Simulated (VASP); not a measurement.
Calculation: vdW-DF-cx, VASP's PBE PAW potentials (set 64) (plane waves; VASP).

Input for VASP

**KPOINTS**
```
Regular mesh
0
gamma
 9 9 9
0 0 0
```

INCAR:
```
! general
SYSTEM   = Sr
PREC     = Accurate
ENCUT    = 520
LREAL    = .False.
LASPH    = .True.

! electronic loop
EDIFF    = 1E-6
NELM     = 100
ALGO     = Normal
LMAXMIX  = 4

! smearing
ISMEAR   = 1
SIGMA    = 0.1

! functional
GGA      = CX
LUSE_VDW = .True.
AGGAC    = 0.0

! ions
IBRION   = 2
NSW      = 60
ISIF     = 3
EDIFFG   = -0.01

! output
LWAVE    = .False.
LCHARG   = .False.
```

POSCAR:
```
Sr
1
    0.0000000000     3.0400000000     3.0400000000
    3.0400000000     0.0000000000     3.0400000000
    3.0400000000     3.0400000000     0.0000000000
Sr
1
Direct
  0.0000000000   0.0000000000   0.0000000000
```

POTCAR, in this order: Sr_sv (PBE.64 set). Program: vasp_std.

Output of the run:

### OSZICAR
```
       N       E                     dE             d eps       ncg     rms          rms(c)
DAV:   1     0.392596095409E+02    0.39260E+02   -0.49498E+03   630   0.960E+02
DAV:   2     0.212131793047E+01   -0.37138E+02   -0.36845E+02   702   0.166E+02
DAV:   3     0.634024129339E+00   -0.14873E+01   -0.14803E+01   918   0.274E+01
DAV:   4     0.571538860622E+00   -0.62485E-01   -0.62437E-01   970   0.486E+00
DAV:   5     0.570729487584E+00   -0.80937E-03   -0.80914E-03   974   0.428E-01    0.115E+01
DAV:   6     0.568844765517E+00   -0.18847E-02   -0.76254E-03   779   0.111E+00    0.640E+00
DAV:   7     0.566397382698E+00   -0.24474E-02   -0.13747E-02   681   0.146E+00    0.309E-01
DAV:   8     0.566107981991E+00   -0.28940E-03   -0.22343E-03   992   0.307E-01    0.159E-01
DAV:   9     0.566087618244E+00   -0.20364E-04   -0.31524E-05   860   0.662E-02    0.463E-02
DAV:  10     0.566058371949E+00   -0.29246E-04   -0.39003E-05   683   0.514E-02    0.711E-02
DAV:  11     0.566059133906E+00    0.76196E-06   -0.13540E-06   658   0.132E-02
   1 F= 0.56605913E+00 E0= 0.56593350E+00  d E =0.566059E+00
       N       E                     dE             d eps       ncg     rms          rms(c)
DAV:   1     0.424405510983E+00   -0.14165E+00   -0.32881E+00   789   0.149E+01    0.258E+00
DAV:   2     0.532971263781E+00    0.10857E+00   -0.22863E-01   674   0.459E+00    0.105E+00
DAV:   3     0.563824491326E+00    0.30853E-01   -0.20769E-01   933   0.286E+00    0.967E-01
DAV:   4     0.559976216375E+00   -0.38483E-02   -0.49998E-03   732   0.635E-01    0.447E-01
DAV:   5     0.556922154357E+00   -0.30541E-02   -0.70153E-03   938   0.542E-01    0.106E-01
DAV:   6     0.556735268056E+00   -0.18689E-03   -0.48313E-04  1066   0.170E-01    0.254E-02
DAV:   7     0.556737569085E+00    0.23010E-05   -0.22501E-05  1067   0.391E-02    0.985E-03
DAV:   8     0.556737814323E+00    0.24524E-06   -0.22245E-06   562   0.150E-02
   2 F= 0.55673781E+00 E0= 0.55626654E+00  d E =-.932132E-02
       N       E                     dE             d eps       ncg     rms          rms(c)
DAV:   1     0.475316682059E+00   -0.81421E-01   -0.19667E+00   785   0.116E+01    0.205E+00
DAV:   2     0.540327404817E+00    0.65011E-01   -0.13941E-01   669   0.360E+00    0.814E-01
DAV:   3     0.558974685550E+00    0.18647E-01   -0.12045E-01   930   0.218E+00    0.790E-01
DAV:   4     0.556319170897E+00   -0.26555E-02   -0.28825E-03   746   0.486E-01    0.343E-01
DAV:   5     0.554653951324E+00   -0.16652E-02   -0.54389E-03   882   0.470E-01    0.684E-02
DAV:   6     0.554581762778E+00   -0.72189E-04   -0.17835E-04  1065   0.115E-01    0.201E-02
DAV:   7     0.554582717091E+00    0.95431E-06   -0.97471E-06   813   0.316E-02
   3 F= 0.55458272E+00 E0= 0.55398558E+00  d E =-.114764E-01
```

OUTCAR:
```
------------------------ aborting loop because EDIFF is reached ----------------------------------------
  FORCE on cell =-STRESS in cart. coord.  units (eV):
  Direction    XX          YY          ZZ          XY          YZ          ZX
  --------------------------------------------------------------------------------------
  Total        0.0049394      0.0049394      0.0049394      0.0000000      0.0000000     -0.0000000
  in kB        0.1521201      0.1521201      0.1521201      0.0000000      0.0000000     -0.0000000
  external PRESSURE =       0.1521201 kB  Pullay stress =       0.0000000 kB
  volume of cell :       52.02
      direct lattice vectors                 reciprocal lattice vectors
    -0.000000000  2.962933512  2.962933512    -0.168751677  0.168751677  0.168751677
     2.962933512  0.000000000  2.962933512     0.168751677 -0.168751677  0.168751677
     2.962933512  2.962933512  0.000000000     0.168751677  0.168751677 -0.168751677
 POSITION                                       TOTAL-FORCE (eV/Angst)
 -----------------------------------------------------------------------------------
      0.00000      0.00000      0.00000         0.000000      0.000000      0.000000
 -----------------------------------------------------------------------------------
    total drift:                                0.000000      0.000000      0.000000
  FREE ENERGIE OF THE ION-ELECTRON SYSTEM (eV)
  ---------------------------------------------------
  free  energy   TOTEN  =         0.5545827171 eV

  energy  without entropy=        0.5527913079  energy(sigma->0) =        0.55398558

 reached required accuracy - stopping structural energy minimisation
```
(Selected blocks of OUTCAR.)

**CONTCAR**
```
Sr
   1.00000000000000
    -0.0000000000000000    2.9629335121915932    2.9629335121915932
     2.9629335121915932    0.0000000000000000    2.9629335121915932
     2.9629335121915932    2.9629335121915932    0.0000000000000000
  Sr
     1
Direct
     0.0000000000000000    0.0000000000000000    0.0000000000000000
```

### OUTCAR
```
 val. band max:        1.6392214379   @ k =  -0.3333   0.4444   0.2222

 cond. band min:       1.7682154691   @ k =  -0.4444   0.2222   0.0000


 Fermi energy:         1.7148952961

 k-point     1 :       0.0000    0.0000    0.0000
  band No.  band energies     occupation
      1     -34.7402      2.00000
      2     -16.6275      2.00000
      3     -16.6275      2.00000
      4     -16.6275      2.00000
      5      -2.0194      2.00000
      6       4.1308      0.00000
      7       4.1308      0.00000
      8       4.1308      0.00000
      9       5.6862      0.00000

 k-point     2 :       0.1111    0.0000    0.0000
  band No.  band energies     occupation
      1     -34.7381      2.00000
      2     -16.6565      2.00000
      3     -16.6313      2.00000
      4     -16.6313      2.00000
      5      -1.8106      2.00000
      6       3.8179      0.00000
      7       4.2244      0.00000
      8       4.2244      0.00000
      9       5.5631      0.00000

 k-point     3 :       0.2222    0.0000    0.0000
  band No.  band energies     occupation
      1     -34.7327      2.00000
      2     -16.7287      2.00000
      3     -16.6410      2.00000
      4     -16.6410      2.00000
      5      -1.2237      2.00000
      6       3.1743     -0.00000
      7       4.3114      0.00000
      8       4.3114      0.00000
      9       5.5454      0.00000

 k-point     4 :       0.3333    0.0000    0.0000
  band No.  band energies     occupation
      1     -34.7265      2.00000
      2     -16.8090      2.00000
      3     -16.6519      2.00000
      4     -16.6519      2.00000
      5      -0.3868      2.00000
      6       2.5189     -0.00000
      7       4.1439      0.00000
      8       4.1439      0.00000
      9       6.0540      0.00000

 k-point     5 :       0.4444    0.0000    0.0000
  band No.  band energies     occupation
      1     -34.7225      2.00000
      2     -16.8604      2.00000
      3     -16.6590      2.00000
...
```

Energy and stress use the plane-wave basis of the starting cell. Fcc Sr is a metal: the band edges printed are only those at the points of the 9×9×9 mesh, and the gap between them is an artefact of that mesh.

The compound is Sr in the fcc structure. This run relaxes it. Symmetry was kept, so distortions that lower it aren't found.
